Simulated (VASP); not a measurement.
RbBr (rock salt):

```xyz
2
Lattice="0.0000 3.4450 3.4450 3.4450 0.0000 3.4450 3.4450 3.4450 0.0000" Properties=species:S:1:pos:R:3 pbc="T T T"
Rb     0.0000     0.0000     0.0000
Br     3.4450     3.4450     3.4450
```

The lowest empty band near Γ, direction [100], from PBE with spin-orbit coupling in VASP (PAW); its two spin partners are averaged. The gap over the points computed is 4.16 eV, and the next band on that side lies 2.95 eV away at the edge.

Numerical set-up: 400 eV cut-off, 8×8×8 Γ-centred mesh, Gaussian smearing of 0.050 eV, potentials Rb_sv Br.

| distance from the edge in k (1/Å) | distance in energy (meV) |
|---|---|
| 0.018 | 3.3 |
| 0.025 | 6.4 |
| 0.035 | 12.5 |
| 0.050 | 25.3 |
| 0.070 | 49.2 |

Problem. Fit a parabola, E = ħ²k²/2m* (ħ²/2m0 = 3.810 eV Å²), and predict the row at 0.095 1/Å.

Solution. The parabola's electron mass is m* = 0.378 m0, and so 90.9 meV. The run gave 89.3 meV, -1.6 meV from the fit: away from the edge the band rises more slowly than a parabola.

Left out are points under 3 meV from the edge, since the levels carry 0.1 meV, and points farther than half the way to the next band.

The compound is RbBr in the rock salt structure. The cell was not relaxed at this level.
